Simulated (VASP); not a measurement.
Calculation: PBE GGA, VASP's PBE PAW potentials (set 64) (plane waves; VASP 6.6.1).

The input files of a VASP run:

KPOINTS:
```
Regular mesh
0
G
 9 9 9
```

POSCAR:
```
Hg
1.0
  2.4350720000  -1.7287050000   0.0000000000
  2.4350720000   1.7287050000   0.0000000000
  1.2078300000   0.0000000000   2.7311430000
Hg
1
Cartesian
  0.0000000000   0.0000000000   0.0000000000
```

**INCAR**
```
SYSTEM  =  Hg
PREC  =  Accurate; ENCUT  =  480; LREAL  =  F
LASPH  =  T
EDIFF  =  1E-6; NELM  =  100; ALGO  =  Normal
LMAXMIX  =  6
ISMEAR  =  0; SIGMA  =  0.05
GGA  =  PE
IBRION  =  2; NSW  =  60; ISIF  =  3
EDIFFG  =  -0.01
LWAVE  =  F; LCHARG  =  F
```

POTCAR, in this order: Hg (PBE.64 set). Program: vasp_std.

What VASP printed:

File OSZICAR:
```
       N       E                     dE             d eps       ncg     rms          rms(c)
DAV:   1     0.642152903984E+02    0.64215E+02   -0.65524E+03  1844   0.109E+03
DAV:   2     0.793453046834E+00   -0.63422E+02   -0.59283E+02  1748   0.240E+02
DAV:   3    -0.110160606735E+00   -0.90361E+00   -0.90328E+00  1898   0.341E+01
DAV:   4    -0.110911758071E+00   -0.75115E-03   -0.75114E-03  1800   0.974E-01
DAV:   5    -0.110912831339E+00   -0.10733E-05   -0.10730E-05  1840   0.361E-02    0.458E+00
DAV:   6    -0.741011545472E-01    0.36812E-01   -0.10409E-01  1860   0.415E+00    0.328E+00
DAV:   7    -0.711847969437E-01    0.29164E-02   -0.18593E-02  1858   0.157E+00    0.124E+00
DAV:   8    -0.710963043780E-01    0.88493E-04   -0.17356E-03  1788   0.610E-01    0.547E-02
DAV:   9    -0.711139943332E-01   -0.17690E-04   -0.86830E-06  1862   0.361E-02    0.141E-02
DAV:  10    -0.711254702517E-01   -0.11476E-04   -0.10274E-05  1794   0.368E-02    0.215E-03
DAV:  11    -0.711254797566E-01   -0.95049E-08   -0.65438E-08   920   0.268E-03
   1 F= -.71125480E-01 E0= -.71114532E-01  d E =-.711255E-01
       N       E                     dE             d eps       ncg     rms          rms(c)
DAV:   1    -0.284620934452E+01   -0.27751E+01   -0.59208E+01  1810   0.107E+02    0.182E+01
DAV:   2    -0.414681122447E+00    0.24315E+01   -0.63401E+00  1812   0.336E+01    0.630E+00
DAV:   3    -0.188875163321E+00    0.22581E+00   -0.50612E-01  1852   0.848E+00    0.569E+00
DAV:   4    -0.148619839611E+00    0.40255E-01   -0.39146E-02  1758   0.190E+00    0.154E+00
DAV:   5    -0.146048418002E+00    0.25714E-02   -0.40716E-03  1782   0.587E-01    0.437E-02
DAV:   6    -0.146143475798E+00   -0.95058E-04   -0.13616E-04  1782   0.115E-01    0.211E-02
DAV:   7    -0.146160280981E+00   -0.16805E-04   -0.11200E-05  1806   0.307E-02    0.246E-02
DAV:   8    -0.146159896058E+00    0.38492E-06   -0.26779E-06  1798   0.156E-02
   2 F= -.14615990E+00 E0= -.14569804E+00  d E =-.750344E-01
       N       E                     dE             d eps       ncg     rms          rms(c)
DAV:   1    -0.415144092761E+00   -0.26898E+00   -0.54202E+00  1824   0.314E+01    0.420E+00
DAV:   2    -0.175531698590E+00    0.23961E+00   -0.68001E-01  1822   0.110E+01    0.131E+00
DAV:   3    -0.157537251564E+00    0.17994E-01   -0.52197E-02  1848   0.267E+00    0.122E+00
DAV:   4    -0.155154957126E+00    0.23823E-02   -0.22997E-03  1732   0.492E-01    0.176E-01
DAV:   5    -0.155092160509E+00    0.62797E-04   -0.19630E-04  1826   0.133E-01    0.132E-02
DAV:   6    -0.155099668250E+00   -0.75077E-05   -0.99355E-06  1764   0.315E-02    0.505E-03
DAV:   7    -0.155101069662E+00   -0.14014E-05   -0.28993E-06  1770   0.155E-02    0.481E-03
DAV:   8    -0.155100988125E+00    0.81537E-07   -0.10923E-07   878   0.419E-03
   3 F= -.15510099E+00 E0= -.15499133E+00  d E =-.839755E-01
       N       E                     dE             d eps       ncg     rms          rms(c)
DAV:   1    -0.112915083396E+01   -0.97405E+00   -0.20923E+01  1816   0.618E+01    0.942E+00
DAV:   2    -0.240156206086E+00    0.88899E+00   -0.24608E+00  1804   0.205E+01    0.295E+00
DAV:   3    -0.169114992178E+00    0.71041E-01   -0.17694E-01  1850   0.484E+00    0.268E+00
DAV:   4    -0.157334815832E+00    0.11780E-01   -0.10277E-02  1720   0.934E-01    0.591E-01
DAV:   5    -0.156854594677E+00    0.48022E-03   -0.81399E-04  1792   0.253E-01    0.334E-02
DAV:   6    -0.156877357274E+00   -0.22763E-04   -0.22554E-05  1762   0.433E-02    0.887E-03
DAV:   7    -0.156883326869E+00   -0.59696E-05   -0.66056E-06  1758   0.219E-02    0.913E-03
DAV:   8    -0.156883015035E+00    0.31183E-06   -0.20840E-07   936   0.440E-03
   4 F= -.15688302E+00 E0= -.15682026E+00  d E =-.857575E-01
       N       E                     dE             d eps       ncg     rms          rms(c)
DAV:   1    -0.319111713499E+00   -0.16223E+00   -0.32732E+00  1832   0.236E+01    0.265E+00
DAV:   2    -0.168670967850E+00    0.15044E+00   -0.47862E-01  1818   0.909E+00    0.702E-01
DAV:   3    -0.159898179802E+00    0.87728E-02   -0.28278E-02  1844   0.189E+00    0.666E-01
DAV:   4    -0.158781294782E+00    0.11169E-02   -0.16544E-03  1722   0.442E-01    0.920E-02
DAV:   5    -0.158765803656E+00    0.15491E-04   -0.34982E-05  1790   0.669E-02    0.121E-02
DAV:   6    -0.158770746430E+00   -0.49428E-05   -0.18175E-06  1790   0.133E-02    0.452E-03
DAV:   7    -0.158773626927E+00   -0.28805E-05   -0.22620E-06  1780   0.134E-02    0.145E-03
DAV:   8    -0.158773544257E+00    0.82669E-07   -0.31362E-08   870   0.175E-03
   5 F= -.15877354E+00 E0= -.15875353E+00  d E =-.876481E-01
       N       E                     dE             d eps       ncg     rms          rms(c)
DAV:   1    -0.161786356571E+00   -0.30127E-02   -0.62134E-02  1834   0.329E+00    0.393E-01
DAV:   2    -0.158985361832E+00    0.28010E-02   -0.84742E-03  1822   0.122E+00    0.111E-01
DAV:   3    -0.158804071440E+00    0.18129E-03   -0.56930E-04  1848   0.273E-01    0.105E-01
DAV:   4    -0.158784691619E+00    0.19380E-04   -0.27407E-05  1722   0.573E-02    0.346E-03
DAV:   5    -0.158784880209E+00   -0.18859E-06   -0.10523E-06  1024   0.115E-02
   6 F= -.15878488E+00 E0= -.15876866E+00  d E =-.876594E-01
       N       E                     dE             d eps       ncg     rms          rms(c)
DAV:   1    -0.158916705911E+00   -0.13201E-03   -0.64336E-03  1810   0.792E-01    0.541E-02
DAV:   2    -0.158844027379E+00    0.72679E-04   -0.65554E-05  1756   0.122E-01    0.285E-02
DAV:   3    -0.158811127597E+00    0.32900E-04   -0.37977E-05  1754   0.751E-02    0.944E-03
DAV:   4    -0.158810020866E+00    0.11067E-05   -0.66304E-06  1768   0.287E-02    0.495E-03
DAV:   5    -0.158810042083E+00   -0.21217E-07   -0.12094E-07   870   0.400E-03
   7 F= -.15881004E+00 E0= -.15878897E+00  d E =-.251619E-04
       N       E                     dE             d eps       ncg     rms          rms(c)
DAV:   1    -0.159805576278E+00   -0.99556E-03   -0.57902E-02  1810   0.238E+00    0.162E-01
DAV:   2    -0.159152982168E+00    0.65259E-03   -0.58266E-04  1760   0.365E-01    0.855E-02
DAV:   3    -0.158858007331E+00    0.29497E-03   -0.34035E-04  1752   0.225E-01    0.281E-02
DAV:   4    -0.158849509971E+00    0.84974E-05   -0.59329E-05  1798   0.861E-02    0.148E-02
DAV:   5    -0.158849853586E+00   -0.34362E-06   -0.10763E-06  1074   0.118E-02
   8 F= -.15884985E+00 E0= -.15880616E+00  d E =-.649734E-04
```

**OUTCAR**
```
------------------------ aborting loop because EDIFF is reached ----------------------------------------
  FORCE on cell =-STRESS in cart. coord.  units (eV):
  Direction    XX          YY          ZZ          XY          YZ          ZX
  --------------------------------------------------------------------------------------
  Total        0.0063966      0.0092332      0.0086604      0.0000000      0.0000000     -0.0012746
  in kB        0.3544384      0.5116177      0.4798807      0.0000000      0.0000000     -0.0706288
  external PRESSURE =       0.4486456 kB  Pullay stress =       0.0000000 kB
  volume of cell :       28.91
      direct lattice vectors                 reciprocal lattice vectors
     2.641123637 -1.859878586  0.009561757     0.189620931 -0.268834753 -0.084955346
     2.641123637  1.859878586  0.009561757     0.189620931  0.268834753 -0.084955346
     1.320758848  0.000000000  2.947943054    -0.001230084  0.000000000  0.339770690
 POSITION                                       TOTAL-FORCE (eV/Angst)
 -----------------------------------------------------------------------------------
      0.00000     -0.00000      0.00000        -0.000000      0.000000      0.000000
 -----------------------------------------------------------------------------------
    total drift:                                0.000000     -0.000000      0.000000
  FREE ENERGIE OF THE ION-ELECTRON SYSTEM (eV)
  ---------------------------------------------------
  free  energy   TOTEN  =        -0.1588498536 eV

  energy  without entropy=       -0.1587624683  energy(sigma->0) =       -0.15880616

 reached required accuracy - stopping structural energy minimisation
```
(Selected blocks of OUTCAR.)

### CONTCAR
```
Hg
   1.00000000000000
     2.6411236366551303   -1.8598785862785485    0.0095617572179565
     2.6411236366551303    1.8598785862785485    0.0095617572179565
     1.3207588477115875    0.0000000000000000    2.9479430537651932
  Hg
     1
Direct
     0.0000000000000000    0.0000000000000000    0.0000000000000000
```

Energy and stress use the plane-wave basis of the starting cell.

The compound is Hg in the a10 structure. This run relaxes it. Symmetry was kept, so distortions that lower it aren't found.
